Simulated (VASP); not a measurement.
**InP (relaxed from the WC structure, space group P-6m2): computed properties**

Computed with r2SCAN meta-GGA, VASP's PBE PAW potentials (set 64) (plane waves; VASP 6.6.1).

```json
{
  "space_group": "P-6m2 (187)",
  "cell": "a = b = 3.8239 Å, c = 3.4111 Å, α = β = 90.00°, γ = 120.00°",
  "volume_per_atom": "21.60 Å^3/atom",
  "band gap (over mesh and band path)": "none (metal, semimetal or under 0.01 eV)",
  "density": "5.60 g/cm³"
}
```

InP has the hexagonal space group P-6m2 (No. 187), Pearson symbol hP2. Cell: a = 3.8239 Å, b = 3.8239 Å, c = 3.4111 Å, α = 90.00°, β = 90.00°, γ = 120.00°. In on 1a has 6 P at 2.790 Å and 2 In at 3.411 Å. P on 1f sees 6 In at 2.790 Å (trigonal prismatic). (Neighbours: up to the widest gap in distance over summed covalent radii, below 1.35, at either atom; cation-cation and far metal-metal contacts left out.)

Unless said otherwise, spin-orbit coupling is left out, though it shifts the bands of the heavy elements here.

The structure was generated: InP was put into the WC type (P-6m2), which need not be its known phase. It was relaxed first, which changed the volume by +15 %. Symmetry was kept, so distortions that lower it aren't found.
